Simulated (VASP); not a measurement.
These are PBEsol GGA, VASP's PBE PAW potentials (set 64) (plane waves; VASP) values and carry that method's errors.

VASP input:

### POSCAR
```
La3Ga
1
    5.6600000000     0.0000000000     0.0000000000
    0.0000000000     5.6600000000     0.0000000000
    0.0000000000     0.0000000000     5.6600000000
La Ga
3 1
Direct
  0.0000000000   0.5000000000   0.5000000000
  0.5000000000   0.0000000000   0.5000000000
  0.5000000000   0.5000000000   0.0000000000
  0.0000000000   0.0000000000   0.0000000000
```

### KPOINTS
```
Automatic mesh
0
Gamma
1 1 1
0 0 0
```

### INCAR
```
ALGO  =  Normal
EDIFF  =  1E-6
ENCUT  =  300
GGA  =  PS
ISIF  =  2
ISMEAR  =  -1
LASPH  =  .TRUE.
LCHARG  =  .FALSE.
LMAXMIX  =  6
LREAL  =  .FALSE.
LWAVE  =  .FALSE.
NELM  =  100
PREC  =  Accurate
SIGMA  =  0.1
SYSTEM  =  La3Ga
```

POTCAR, in this order: La Ga_d (PBE.64 set). Program: vasp_std.

The resulting files:

### OUTCAR
```
 ion  position               nearest neighbor table
   1  0.000  0.500  0.500-
   2  0.500  0.000  0.500-
   3  0.500  0.500  0.000-
   4  0.000  0.000  0.000-
  LATTYP: Found a simple cubic cell.
 ALAT       =     5.6600000000
 Subroutine PRICEL returns:
 Original cell was already a primitive cell.
 Subroutine GETGRP returns: Found 48 space group operations
The static configuration has the point symmetry O_h .
The dynamic configuration has the point symmetry O_h .
 Subroutine INISYM returns: Found 48 space group operations
 Subroutine IBZKPT returns following result:
 Found      1 irreducible k-points:

 Following reciprocal coordinates:
            Coordinates               Weight
  0.000000  0.000000  0.000000      1.000000
   k-points           NKPTS =      1   k-points in BZ     NKDIM =      1   number of bands    NBANDS=     27
   number of dos      NEDOS =    301   number of ions     NIONS =      4
   total plane-waves  NPLWV =  32768
   dimension x,y,z NGX =    32 NGY =   32 NGZ =   32
   dimension x,y,z NGXF=    64 NGYF=   64 NGZF=   64
   ions per type =               3   1
...
```

**OSZICAR**
```
       N       E                     dE             d eps       ncg     rms          rms(c)
DAV:   1     0.523673099822E+03    0.52367E+03   -0.13014E+04    54   0.152E+03
DAV:   2     0.885837976671E+02   -0.43509E+03   -0.43098E+03    94   0.516E+02
DAV:   3    -0.653276337363E+01   -0.95117E+02   -0.94514E+02    78   0.248E+02
DAV:   4    -0.168224443419E+02   -0.10290E+02   -0.96683E+01   100   0.759E+01
DAV:   5    -0.192468679081E+02   -0.24244E+01   -0.22559E+01   108   0.296E+01    0.628E+00
DAV:   6    -0.176347594336E+02    0.16121E+01   -0.81410E+00   100   0.169E+01    0.242E+00
DAV:   7    -0.179737868375E+02   -0.33903E+00   -0.12488E+00   108   0.737E+00    0.342E+00
DAV:   8    -0.176924285364E+02    0.28136E+00   -0.62271E-01   100   0.391E+00    0.879E-01
DAV:   9    -0.177000555168E+02   -0.76270E-02   -0.67399E-02    92   0.218E+00    0.757E-01
DAV:  10    -0.176964344832E+02    0.36210E-02   -0.59201E-02    76   0.117E+00    0.693E-01
DAV:  11    -0.176856178200E+02    0.10817E-01   -0.97782E-03    92   0.530E-01    0.170E-01
DAV:  12    -0.176851321020E+02    0.48572E-03   -0.36594E-03   100   0.216E-01    0.854E-02
DAV:  13    -0.176851074301E+02    0.24672E-04   -0.41959E-04    92   0.931E-02    0.675E-02
DAV:  14    -0.176850471485E+02    0.60282E-04   -0.14737E-04   100   0.415E-02    0.379E-02
DAV:  15    -0.176850452000E+02    0.19485E-05   -0.46646E-05    76   0.252E-02    0.325E-02
DAV:  16    -0.176850219762E+02    0.23224E-04   -0.32048E-05    68   0.199E-02    0.107E-02
DAV:  17    -0.176850210692E+02    0.90699E-06   -0.12858E-05    60   0.160E-02    0.663E-03
DAV:  18    -0.176850206366E+02    0.43263E-06   -0.53911E-06    44   0.125E-02
   1 F= -.17685021E+02 E0= -.17259497E+02  d E =-.851048E+00
```

### OUTCAR
```
------------------------ aborting loop because EDIFF is reached ----------------------------------------
  FORCE on cell =-STRESS in cart. coord.  units (eV):
  Direction    XX          YY          ZZ          XY          YZ          ZX
  --------------------------------------------------------------------------------------
  Total      -12.1263912    -12.1263912    -12.1263912      0.0000000      0.0000000     -0.0000000
  in kB     -107.1501694   -107.1501694   -107.1501694      0.0000000      0.0000000     -0.0000000
  external PRESSURE =    -107.1501694 kB  Pullay stress =       0.0000000 kB
  volume of cell :      181.32
      direct lattice vectors                 reciprocal lattice vectors
     5.660000000  0.000000000  0.000000000     0.176678445  0.000000000  0.000000000
     0.000000000  5.660000000  0.000000000     0.000000000  0.176678445  0.000000000
     0.000000000  0.000000000  5.660000000     0.000000000  0.000000000  0.176678445
 POSITION                                       TOTAL-FORCE (eV/Angst)
 -----------------------------------------------------------------------------------
      0.00000      2.83000      2.83000         0.000000      0.000000      0.000000
      2.83000      0.00000      2.83000         0.000000      0.000000      0.000000
      2.83000      2.83000      0.00000         0.000000      0.000000      0.000000
      0.00000      0.00000      0.00000         0.000000      0.000000      0.000000
 -----------------------------------------------------------------------------------
    total drift:                                0.000000     -0.000000     -0.000000
  FREE ENERGIE OF THE ION-ELECTRON SYSTEM (eV)
  ---------------------------------------------------
  free  energy   TOTEN  =       -17.6850206366 eV

  energy  without entropy=      -16.8339729032  energy(sigma->0) =      -17.25949677
```
(Selected blocks of OUTCAR.)

File OUTCAR:
```
 val. band max:        4.4478953296   @ k =   0.0000   0.0000   0.0000

 cond. band min:       4.5759472800   @ k =   0.0000   0.0000   0.0000


 Fermi energy:         4.4496796417

 k-point     1 :       0.0000    0.0000    0.0000
  band No.  band energies     occupation
      1     -28.4094      2.00000
      2     -28.3251      2.00000
      3     -28.3251      2.00000
      4     -12.2186      2.00000
      5     -12.2186      2.00000
      6     -12.2186      2.00000
      7     -11.8884      2.00000
      8     -11.8884      2.00000
      9     -11.8884      2.00000
     10     -11.7201      2.00000
     11     -11.7201      2.00000
     12     -11.7201      2.00000
     13     -11.5409      2.00000
     14     -11.5409      2.00000
     15     -11.5409      2.00000
     16     -11.5330      2.00000
     17     -11.5330      2.00000
     18      -1.9080      2.00000
     19       2.7641      2.00000
     20       4.2152      1.82508
     21       4.2152      1.82508
     22       4.4479      1.00892
     23       4.4479      1.00892
     24       4.4479      1.00892
     25       4.5759      0.44103
     26       4.5759      0.44103
     27       4.5759      0.44102
```

At this cut-off the stress carries a Pulay error, which pulls relaxed volumes low. The large negative pressure shouldn't be put down to that alone: the cell itself looks too large.

The structure comes from a La3Ga entry of the Crystallography Open Database. Its lattice constant is doubtful, since neighbouring atoms sit farther apart than in lanthanum metal, so the cell shouldn't be taken as that of real La3Ga. The cell was not relaxed at this level. The k-mesh is coarse (spacing up to 1.11 per Å, 2π included), and one k-point is far too few for a metal, so the energy and stress aren't converged, and the spacing between the band edges listed is no band gap. The run is one of a series of settings (KPOINTS 1×1×1 Γ-centred mesh against the base run), some of them coarse on purpose. VASP warned that the highest band is occupied, so more bands are needed.
